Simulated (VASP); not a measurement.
# TiBe2 (Fm-3m) in VASP: single point with PBE

Aim: the single point of TiBe2 with PBE.

All numbers are computed with VASP 6.6.1; they aren't measurements. Logs are shortened: lines on timing, memory, paths and dates and some standing lists are left out, and cuts for length are marked.

**1. The cell of the first run**

It takes space group Fm-3m (No. 225, cubic). Conventional cell: a = 5.532 Å, b = 5.532 Å, c = 5.532 Å, α = 90.00°, β = 90.00°, γ = 90.00°. Ti (site symmetry m-3m) has 8 Be at 2.40 Å within 3.2 Å. Be (site symmetry -43m) has 4 Ti at 2.40 Å and 6 Be at 2.77 Å within 3.2 Å.

**2. Single point, PBE**

POSCAR

```
TiBe2
1.0
    0.0000000000      2.7658439915      2.7658439915
    2.7658439915      0.0000000000      2.7658439915
    2.7658439915      2.7658439915      0.0000000000
Ti Be
1 2
Direct
    0.5000000000      0.5000000000      0.5000000000
    0.2500000000      0.2500000000      0.2500000000
    0.7500000000      0.7500000000      0.7500000000
```

INCAR.step1

```
SYSTEM = TiBe2
  PREC = Accurate
  ENCUT = 520
  EDIFF = 1E-6
  ISMEAR = 0
  SIGMA = 0.1
  LREAL = .False.
  LASPH = .True.
  NELM = 120
  ALGO = Normal
  ISIF = 2
  LWAVE = .False.
  LCHARG = .True.
  LMAXMIX = 4
  GGA = PE
  NBANDS = 15
  GGA_COMPAT = .False.
  NEDOS = 2001
  LORBIT = 11
```

KPOINTS.step1

```
regular mesh
0
Gamma
  14 14 14
  0 0 0
```

INCAR.step2

```
SYSTEM = TiBe2
  PREC = Accurate
  ENCUT = 520
  EDIFF = 1E-6
  ISMEAR = -5
  SIGMA = 0.1
  LREAL = .False.
  LASPH = .True.
  NELM = 120
  ALGO = Normal
  ISIF = 2
  LWAVE = .False.
  LCHARG = .False.
  LMAXMIX = 4
  GGA = PE
  LORBIT = 11
  NBANDS = 15
  NEDOS = 2001
  ICHARG = 11
  GGA_COMPAT = .False.
```

KPOINTS.step2

```
regular mesh
0
Gamma
  21 21 21
  0 0 0
```

Potentials or basis: VASP PAW PBE potentials, release 64 (Ti_sv, Be).

Launch:

```bash
> cat potpaw_PBE.64/Ti_sv/POTCAR potpaw_PBE.64/Be/POTCAR > POTCAR
> cp INCAR.step1 INCAR
> cp KPOINTS.step1 KPOINTS
> mpirun -np 1 vasp_std > vasp.out
> cp INCAR.step2 INCAR
> cp KPOINTS.step2 KPOINTS
> mpirun -np 1 vasp_std > vasp.out
```

OUTCAR:

```text
SYSTEM = TiBe2
   PREC = Accurate
   ENCUT = 520
   EDIFF = 1E-6
   ISMEAR = -5
   LREAL = .False.
   LASPH = .True.
   NELM = 120
   ISIF = 2
   GGA = PE
   LORBIT = 11
   ICHARG = 11

 ion  position               nearest neighbor table
   1  0.500  0.500  0.500-   2 2.40   2 2.40   2 2.40   2 2.40   3 2.40   3 2.40   3 2.40   3 2.40

   2  0.250  0.250  0.250-   1 2.40   1 2.40   1 2.40   1 2.40
   3  0.750  0.750  0.750-   1 2.40   1 2.40   1 2.40   1 2.40

  LATTYP: Found a face centered cubic cell.
 ALAT       =     5.5316879830

  Lattice vectors:

 A1 = (   0.0000000000,   2.7658439915,   2.7658439915)
 A2 = (   2.7658439915,   0.0000000000,   2.7658439915)
 A3 = (   2.7658439915,   2.7658439915,   0.0000000000)

Analysis of symmetry for initial positions (statically):
=====================================================================
 Subroutine PRICEL returns:
 Original cell was already a primitive cell.

 Routine SETGRP: Setting up the symmetry group for a
 face centered cubic supercell.

 Subroutine GETGRP returns: Found 48 space group operations
 (whereof 48 operations were pure point group operations)
 out of a pool of 48 trial point group operations.

The static configuration has the point symmetry O_h .

Analysis of symmetry for dynamics (positions and initial velocities):
=====================================================================
 Subroutine PRICEL returns:
 Original cell was already a primitive cell.

 Routine SETGRP: Setting up the symmetry group for a
 face centered cubic supercell.

 Subroutine GETGRP returns: Found 48 space group operations
 (whereof 48 operations were pure point group operations)
 out of a pool of 48 trial point group operations.

The dynamic configuration has the point symmetry O_h .

 Subroutine INISYM returns: Found 48 space group operations
 (whereof 48 operations are pure point group operations),
 and found     1 'primitive' translations

----------------------------------------------------------------------------------------

                                     Primitive cell

  volume of cell :      42.3168

  direct lattice vectors                    reciprocal lattice vectors
     0.000000000  2.765843992  2.765843992    -0.180776646  0.180776646  0.180776646
     2.765843992  0.000000000  2.765843992     0.180776646 -0.180776646  0.180776646
     2.765843992  2.765843992  0.000000000     0.180776646  0.180776646 -0.180776646

[... 106 lines left out ...]
     AMIX     =   0.40;   BMIX     =  1.00
     AMIX_MAG =   1.60;   BMIX_MAG =  1.00
  volume/ion in A,a.u.               =      14.11        95.19
  Fermi-wavevector in a.u.,A,eV,Ry     =   1.183797  2.237052 19.066861  1.401375
  Thomas-Fermi vector in A             =   2.320024
   LORBIT       =     11    0 simple, 1 ext, 2 COOP (PROOUT), +10 PAW based schemes
   GGA     = PE    functional components
   LHFCALC =     F    Hartree Fock is set to
   AEXX    =    0.0000 exact exchange contribution
   IVDW    =     0    specifies the selected vdW correction
   LEPSILON=     F    determine dielectric tensor
   LRPA    =     F    only Hartree local field effects (RPA)
 non-spin polarized calculation
 Fermi weights with tetrahedron method with Bloechl corrections
  energy-cutoff  :      520.00
  volume of cell :       42.32
 maximum number of plane-waves:      1159
 NGX is ok and might be reduce to    30

 number of electron      15.9999999 magnetization

 Free energy of the ion-electron system (eV)
  ---------------------------------------------------
  ext. energy  EPLUGINS =         0.00000000
  ---------------------------------------------------
  free energy    TOTEN  =       -12.83608471 eV

  energy without entropy =      -12.83608471  energy(sigma->0) =      -12.83608471

 E-fermi :   4.6083     XC(G=0): -10.0032

 val. band max:        4.6349781784   @ k =  -0.3810   0.3333   0.0000
 cond. band min:       4.5877901075   @ k =   0.4762   0.3333   0.0000
 fundamental gap:     -0.0471880709
 Fermi energy:         4.6083314730

 k-point     1 :       0.0000    0.0000    0.0000
  band No.  band energies     occupation
      1     -51.8151      2.00000
      2     -28.0900      2.00000
      3     -28.0900      2.00000
      4     -28.0900      2.00000
      5      -2.2594      2.00000
      6       3.4154      2.00000
      7       3.4154      2.00000
      8       3.4154      2.00000
      9       6.0438      0.00000
     10       6.0438      0.00000
     11      11.6141      0.00000
     12      12.3038      0.00000
     13      12.3040      0.00000
     14      12.3051      0.00000
[... 401 lines left out ...]
      2     -28.1233      2.00000
      3     -28.0968      2.00000
      4     -28.0958      2.00000
      5      -0.2457      2.00000
      6       1.8448      2.00000
      7       3.9012      2.00000
      8       4.0277      2.00000
      9       5.9676      0.00000
     10       6.2681      0.00000
     11       6.5267      0.00000
     12       8.4828      0.00000
     13       8.8391      0.00000
     14      11.4431      0.00000
     15      12.4882      0.00000

 [... further k-points ...]

------------------------ aborting loop because EDIFF is reached ----------------------------------------

  FORCE on cell =-STRESS in cart. coord.  units (eV):
  Direction    XX          YY          ZZ          XY          YZ          ZX
  --------------------------------------------------------------------------------------
  -------------------------------------------------------------------------------------
  Total       -0.0298075     -0.0298075     -0.0298075      0.0000000      0.0000000     -0.0000000
  in kB       -1.1285567     -1.1285567     -1.1285567      0.0000000      0.0000000     -0.0000000
  external PRESSURE =      -1.1285567 kB  Pullay stress =       0.0000000 kB

 VOLUME and BASIS-vectors are now :
 -----------------------------------------------------------------------------
  energy-cutoff  :      520.00
  volume of cell :       42.32
      direct lattice vectors                 reciprocal lattice vectors
     0.000000000  2.765843992  2.765843992    -0.180776646  0.180776646  0.180776646
     2.765843992  0.000000000  2.765843992     0.180776646 -0.180776646  0.180776646
     2.765843992  2.765843992  0.000000000     0.180776646  0.180776646 -0.180776646

 POSITION                                       TOTAL-FORCE (eV/Angst)
 -----------------------------------------------------------------------------------
      2.76584      2.76584      2.76584        -0.000000      0.000000     -0.000000
      1.38292      1.38292      1.38292        -0.000000     -0.000000     -0.000000
      4.14877      4.14877      4.14877         0.000000     -0.000000      0.000000
 -----------------------------------------------------------------------------------
    total drift:                                0.000000     -0.000000      0.000000

  FREE ENERGIE OF THE ION-ELECTRON SYSTEM (eV)
  ---------------------------------------------------
  free  energy   TOTEN  =       -12.8360847084 eV

  energy  without entropy=      -12.8360847084  energy(sigma->0) =      -12.83608471

 total charge

# of ion       s       p       d       tot
------------------------------------------
    1        2.215   6.112   1.996  10.323
    2        0.497   0.528   0.000   1.026
    3        0.497   0.528   0.000   1.026
--------------------------------------------------
tot          3.209   7.169   1.996  12.374
```

It took 3.1 min on 1 thread of Intel Xeon (Emerald Rapids), shared host; peak memory 0.3 GiB.

Results:

| Item | Value |
| --- | --- |
| Valence electrons inside the program's atomic spheres | Ti 10.32; Be 1.03 |
